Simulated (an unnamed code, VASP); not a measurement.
Ta2Au3 in VASP and in the unnamed code

```
CELL_PARAMETERS angstrom
4.54046 0.00000 0.00000
0.00000 4.54046 0.00000
0.00000 0.00000 4.54046
ATOMIC_POSITIONS crystal
Ta 0.50000 0.50000 0.50000
Ta 0.00000 0.00000 0.00000
Au 0.00000 0.50000 0.50000
Au 0.50000 0.00000 0.50000
Au 0.50000 0.50000 0.00000
```

Alike in both runs: task relaxation of cell and atoms; functional PBE; k mesh 4 × 4 × 4; occupations gaussian, width 0.1 eV; no spin polarisation.

```csv
,VASP,unnamed code
version,VASP 6.6.1,unnamed code
potentials or method,"VASP PAW PBE potentials, release 64 (Ta_pv, Au)","scalar-relativistic, plane waves, PAW"
plane-wave cutoff (eV),600,420
valence electrons in the cell,55,83
```

|  | VASP | unnamed code | unnamed code less VASP |
| --- | --- | --- | --- |
| gap on the k mesh at the Fermi level, each at its own relaxed structure (eV) | none | none | - |
| relaxed volume (Å³/atom) | 24.16 | 24.11 | -0.053 |
| relaxed cell length with the largest relative difference (Å) | 4.944 | 4.940 | -0.0036 |
| energy change over the relaxation (meV/atom) | -630 | -627 | +2.7 |

A gap of «none» marks a metal or a gap that the smearing closes. The two sets of potentials don't hold the same shells in valence.

Caveats: the volume moved by over 15 %. The runs have no spin-orbit coupling, so splittings on Au, Ta are missing.

Run times:

- unnamed code: 18 s of wall time on 1 thread of an Arm Neoverse V1, started by `dft run input.yaml --threads 1 --pin off --max-ram 2048MiB --backend cpu --events-out ev --progress --plain --runs-dir out`.

Each run was timed once on a shared host, so it is rough. The unnamed code's time covers its whole relaxation, of 6 steps. The unnamed code was a development build.
